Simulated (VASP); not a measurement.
Level of theory: PBE GGA with D3 dispersion (Becke-Johnson damping), VASP's PBE PAW potentials (set 64) (plane waves; VASP).

VASP ran on this input.

File POSCAR:
```
MoS2 on Ir
1
    5.4732800000     0.0000000000     0.0000000000
   -2.7366400000     4.7400000000     0.0000000000
    0.0000000000     0.0000000000    27.7244750000
Ir Mo S
16 3 6
Direct
  0.0008157787   0.0001517672   0.2810555863
  0.3315542846   0.1652350206   0.3595773338
  0.1666670000   0.3333330000   0.4385575617
  0.0141746991   0.9997773410   0.5186283058
  0.9993359885   0.4991842213   0.2810555863
  0.3347649794   0.6663202641   0.3595773338
  0.1655127246   0.8259070310   0.4383341468
  0.9856026419   0.4858253009   0.5186283058
  0.5000000000   0.0000000000   0.2812186777
  0.8336797359   0.1684457154   0.3595773338
  0.6603953063   0.3344872754   0.4383341468
  0.5000000000   0.0000000000   0.5155958881
  0.4998482328   0.5006640115   0.2810555863
  0.8333330000   0.6666670000   0.3596258845
  0.6740929690   0.8396046937   0.4383341468
  0.5002226590   0.5143973581   0.5186283058
  0.4998443769   0.3320346036   0.6569798213
  0.8321902266   0.0001556231   0.6569798213
  0.1679653964   0.6678097734   0.6569798213
  0.4998613244   0.6651133119   0.7133638807
  0.5002020760   0.6590856587   0.5996435879
  0.8348866881   0.3347480125   0.7133638807
  0.8409143413   0.3411164173   0.5996435879
  0.1652519875   0.0001386756   0.7133638807
  0.1588835827   0.9997979240   0.5996435879
```

**INCAR**
```
SYSTEM=MoS2 on Ir
PREC=Normal; ENCUT=350; LREAL=Auto
LASPH=.TRUE.; SYMPREC=1E-4
EDIFF=1E-6; NELM=100; NELMIN=4
ALGO=Normal; LMAXMIX=6
ISMEAR=1; SIGMA=0.1
GGA=PE; IVDW=12
LWAVE=.FALSE.; LCHARG=.FALSE.; LORBIT=11
LVHAR=.TRUE.
DIPOL=0.5 0.5 0.5
LDIPOL=.TRUE.; IDIPOL=3
```

KPOINTS:
```
Automatic mesh
0
Gamma
5 5 1
0 0 0
```

POTCAR, in this order: Ir Mo S (PBE.64 set). Program: vasp_std. Read from the step before: WAVECAR.

What will the output report for the number of irreducible k-points (NKPTS), largest plane-wave count, number of space-group operations, FFT grid (NGX, NGY, NGZ)?

| Item | Result |
|---|---|
| number of irreducible k-points (NKPTS) | 5 |
| largest plane-wave count | 10723 |
| number of space-group operations | 3 |
| FFT grid (NGX, NGY, NGZ) | 28 × 28 × 128 |

The cell is a stack of two materials on one in-plane lattice.
